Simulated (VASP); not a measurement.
Here is the system:

Space group P6₃mc (No. 186); a = b = 4.381 Å, c = 7.145 Å, α = β = 90.00°, γ = 120.00°

```json
[
 {"atom": "Cd", "site": "2b", "symmetry": "3m.", "x": "0.3333", "y": "0.6667", "z": "0.0000"},
 {"atom": "Se", "site": "2b", "symmetry": "3m.", "x": "0.3333", "y": "0.6667", "z": "0.3760"}
]
```

Computed with PBE GGA, VASP's PBE PAW potentials (set 64) (plane waves; VASP). Numerical set-up: 480 eV cut-off, 6×6×4 Γ-centred mesh, Gaussian smearing of 0.050 eV, potentials Cd Se.

Each relaxation starts from this cell; other phases were not tried.

Problem. The cell is relaxed at 2 GPa. What happens?

Solution. The volume per atom goes from 29.69 to 28.72 Å³ (-3.3 %), and the cell becomes a = 4.333 Å, b = 4.333 Å, c = 7.067 Å, α = 90.00°, β = 90.00°, γ = 120.00°, space group P6_3mc. The gap on the mesh goes from 0.55 to 0.62 eV.

Problem. The cell is relaxed at 15 GPa. What happens?

Solution. The volume per atom goes from 29.69 to 24.30 Å³ (-18.1 %), and the cell becomes a = 4.0746 Å, b = 4.0746 Å, c = 6.7612 Å, α = 90.00°, β = 90.00°, γ = 120.00°, space group P6_3mc. The gap on the mesh goes from 0.55 to 0.94 eV.

Failed runs are left out, and for metals the shear rows, which the mesh's noise covers.

The compound is CdSe in the wurtzite structure.
